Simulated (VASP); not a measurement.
All values below come from PBE GGA, VASP's PBE PAW potentials (set 64) (plane waves; VASP).

VASP ran on this input.

### POSCAR
```
La
1
    1.8872050887    -3.3014226796     0.0000000000
    1.8872050887     3.3014226796     0.0000000000
    0.0000000000     0.0000000000    12.0642740823
La
4
Direct
  1.0000000000   0.0000000000   0.5000000000
  1.0000000000   0.0000000000   0.0000000000
  0.3333330000   0.6666670000   0.2500000000
  0.6666670000   0.3333330000   0.7500000000
```

**KPOINTS**
```
Automatic mesh
0
Gamma
10 10 4
0 0 0
```

INCAR:
```
SYSTEM = La
PREC = Accurate
ENCUT = 480
EDIFF = 1E-7
NELM = 100
ALGO = Normal
LREAL = .FALSE.
LASPH = .TRUE.
ISMEAR = 1
SIGMA = 0.1
GGA = PE
LMAXMIX = 6
LWAVE = .FALSE.
LCHARG = .FALSE.
ISIF = 2
```

POTCAR, in this order: La (PBE.64 set). Program: vasp_std.

The run wrote:

**OSZICAR**
```
       N       E                     dE             d eps       ncg     rms          rms(c)
DAV:   1     0.562189703517E+03    0.56219E+03   -0.14305E+04  4844   0.215E+03
DAV:   2     0.112810576683E+03   -0.44938E+03   -0.44409E+03  7380   0.441E+02
DAV:   3    -0.337977919090E+01   -0.11619E+03   -0.11524E+03  8846   0.270E+02
DAV:   4    -0.173150494149E+02   -0.13935E+02   -0.13735E+02  8926   0.937E+01
DAV:   5    -0.192569880913E+02   -0.19419E+01   -0.18823E+01  9480   0.325E+01    0.481E+00
DAV:   6    -0.194863641324E+02   -0.22938E+00   -0.25377E+00  9384   0.114E+01    0.245E+00
DAV:   7    -0.195193520471E+02   -0.32988E-01   -0.38198E-01  9280   0.432E+00    0.632E-01
DAV:   8    -0.195303371489E+02   -0.10985E-01   -0.61439E-02  9528   0.160E+00    0.236E-01
DAV:   9    -0.195330171536E+02   -0.26800E-02   -0.10919E-02  9392   0.558E-01    0.174E-01
DAV:  10    -0.195342899244E+02   -0.12728E-02   -0.57339E-03  8152   0.521E-01    0.349E-02
DAV:  11    -0.195343195232E+02   -0.29599E-04   -0.64743E-04  8944   0.219E-01    0.331E-02
DAV:  12    -0.195343333405E+02   -0.13817E-04   -0.10229E-04  9368   0.484E-02    0.201E-02
DAV:  13    -0.195343372337E+02   -0.38932E-05   -0.28940E-05  8520   0.374E-02    0.147E-03
DAV:  14    -0.195343373390E+02   -0.10530E-06   -0.35584E-06  7160   0.866E-03    0.826E-04
DAV:  15    -0.195343371615E+02    0.17750E-06   -0.42165E-07  5040   0.571E-03    0.179E-04
DAV:  16    -0.195343371742E+02   -0.12701E-07    0.15513E-08  4808   0.401E-03
   1 F= -.19534337E+02 E0= -.19534512E+02  d E =0.525615E-03
```

OUTCAR:
```
------------------------ aborting loop because EDIFF is reached ----------------------------------------
  FORCE on cell =-STRESS in cart. coord.  units (eV):
  Direction    XX          YY          ZZ          XY          YZ          ZX
  --------------------------------------------------------------------------------------
  Total       -0.0573445     -0.3705707     -0.0532905      0.0000000      0.0000000      0.0000000
  in kB       -0.6111545     -3.9493917     -0.5679483      0.0000000      0.0000000      0.0000000
  external PRESSURE =      -1.7094982 kB  Pullay stress =       0.0000000 kB
  volume of cell :      150.33
      direct lattice vectors                 reciprocal lattice vectors
     1.887205089 -3.301422680  0.000000000     0.264942058 -0.151449859  0.000000000
     1.887205089  3.301422680  0.000000000     0.264942058  0.151449859  0.000000000
     0.000000000  0.000000000 12.064274082     0.000000000  0.000000000  0.082889364
 POSITION                                       TOTAL-FORCE (eV/Angst)
 -----------------------------------------------------------------------------------
      0.00000      0.00000      6.03214         0.000000     -0.000000      0.000000
      0.00000      0.00000      0.00000         0.000000     -0.000000      0.000000
      1.88721      1.10048      3.01607        -0.000000      0.010022     -0.000000
      1.88721     -1.10048      9.04821        -0.000000     -0.010022      0.000000
 -----------------------------------------------------------------------------------
    total drift:                                0.000000      0.000000      0.000000
  FREE ENERGIE OF THE ION-ELECTRON SYSTEM (eV)
  ---------------------------------------------------
  free  energy   TOTEN  =       -19.5343371742 eV

  energy  without entropy=      -19.5348627888  energy(sigma->0) =      -19.53451238
```
(Selected blocks of OUTCAR.)

The compound is La in the dhcp structure. This cell was strained or had an atom moved on purpose.
